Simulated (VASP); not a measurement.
VASP runs on Cu (fcc) share one base input (LDA (Ceperley-Alder, Perdew-Zunger), plane waves, VASP's LDA PAW potentials (set 64)) and change the settings named in each case.

File POSCAR:
```
Cu
1
    0.0000000000     1.8050000000     1.8050000000
    1.8050000000     0.0000000000     1.8050000000
    1.8050000000     1.8050000000     0.0000000000
Cu
1
Direct
  0.0000000000   0.0000000000   0.0000000000
```

File KPOINTS:
```
Automatic mesh
0
Gamma
14 14 14
0 0 0
```

**INCAR**
```
SYSTEM = Cu
PREC = Accurate
ENCUT = 550
EDIFF = 1E-7
NELM = 100
ALGO = Normal
LREAL = .FALSE.
LASPH = .TRUE.
ISMEAR = 1
SIGMA = 0.1
LMAXMIX = 4
LWAVE = .FALSE.
LCHARG = .FALSE.
ISIF = 2
```

POTCAR, in this order: Cu (LDA.64 set). Program: vasp_std.

```tsv
change	electronic steps
base run	12
NBANDS = 7, NEDOS = 601	12
NBANDS = 8, NEDOS = 601	12
NBANDS = 10, NEDOS = 601	12
NBANDS = 14, NEDOS = 601	12
NBANDS = 22, NEDOS = 601	12
NBANDS = 38, NEDOS = 601	12
NBANDS = 70, NEDOS = 601	12
NBANDS = 134, NEDOS = 601	12
```

The compound is Cu in the fcc structure. The cell was not relaxed at this level.
